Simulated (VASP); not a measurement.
Wanted: the native input for a VASP 6.6.1 run.

```yaml
Task: single point
Functional: r2SCAN
Potentials_or_basis: VASP PAW PBE potentials, release 64 (Ir, S)
Cutoff: 520 eV
k_mesh: 6 × 6 × 6
Occupations: gaussian, width 0.05 eV
Spin: collinear spin
Starting_moments: "[0.6, 0.0, 0.0] μB"
Hubbard_terms: Ir d U = 5.0 eV
Dipole_correction: no
Further_INCAR_settings: ALGO = Normal; EDIFF = 1e-06; NBANDS = 22
```

The system is IrS2.

```xyz
3
Lattice="0.0000 2.9660 2.9660 2.9660 0.0000 2.9660 2.9660 2.9660 0.0000" Properties=species:S:1:pos:R:3 pbc="T T T"
Ir    0.0000    0.0000    0.0000
S     1.4830    1.4830    1.4830
S     4.4490    4.4490    4.4490
```

One way to write it, as run:

POSCAR

```
IrS2
1.0
    0.0000000000      2.9659919000      2.9659919000
    2.9659919000      0.0000000000      2.9659919000
    2.9659919000      2.9659919000      0.0000000000
Ir S
1 2
Direct
    0.0000000000      0.0000000000      0.0000000000
    0.2500000000      0.2500000000      0.2500000000
    0.7500000000      0.7500000000      0.7500000000
```

INCAR.step1

```
SYSTEM = IrS2
ALGO = Normal
EDIFF = 1E-4
ENCUT = 520
GGA = PE
ISMEAR = 0
ISPIN = 2
LASPH = .TRUE.
LCHARG = .FALSE.
LDAU = .TRUE.
LDAUJ = 0 0
LDAUL = 2 -1
LDAUTYPE = 2
LDAUU = 5 0
LMAXMIX = 4
LREAL = .FALSE.
LWAVE = .TRUE.
MAGMOM = 0.6 0 0
NBANDS = 22
NELM = 150
PREC = Accurate
SIGMA = 0.05
```

INCAR.step2

```
SYSTEM = IrS2
ALGO = Normal
EDIFF = 1E-6
ENCUT = 520
ISIF = 2
ISMEAR = 0
ISPIN = 2
ISTART = 1
LASPH = .TRUE.
LCHARG = .FALSE.
LDAU = .TRUE.
LDAUJ = 0 0
LDAUL = 2 -1
LDAUPRINT = 1
LDAUTYPE = 2
LDAUU = 5 0
LMAXMIX = 4
LMIXTAU = .TRUE.
LORBIT = 11
LREAL = .FALSE.
LWAVE = .FALSE.
MAGMOM = 0.6 0 0
METAGGA = R2SCAN
NBANDS = 22
NELM = 150
PREC = Accurate
SIGMA = 0.05
```

KPOINTS

```
k-points
0
G
  6 6 6
  0 0 0
```

Potentials or basis: VASP PAW PBE potentials, release 64 (Ir, S).

Launch:

```sh
$ cat potpaw_PBE.64/Ir/POTCAR potpaw_PBE.64/S/POTCAR > POTCAR
$ cp INCAR.step1 INCAR
$ mpirun -np 1 vasp_std > vasp.out
$ cp INCAR.step2 INCAR
$ mpirun -np 1 vasp_std > vasp.out
```

Results of the run:

* Pressure: -9.5 GPa
* Net moment: 0.00 μB per cell
* Valence electrons inside the program's atomic spheres: Ir 8.39; S 3.58

Caveat: the cell stands under tension; the PAW data sets were made with another functional, which shifts forces and pressure a little.

Wall time 66 s on 1 thread of Intel(R) Xeon(R) Platinum 8488C (Sapphire Rapids), with other jobs on the host, peak memory 0.23 GiB.
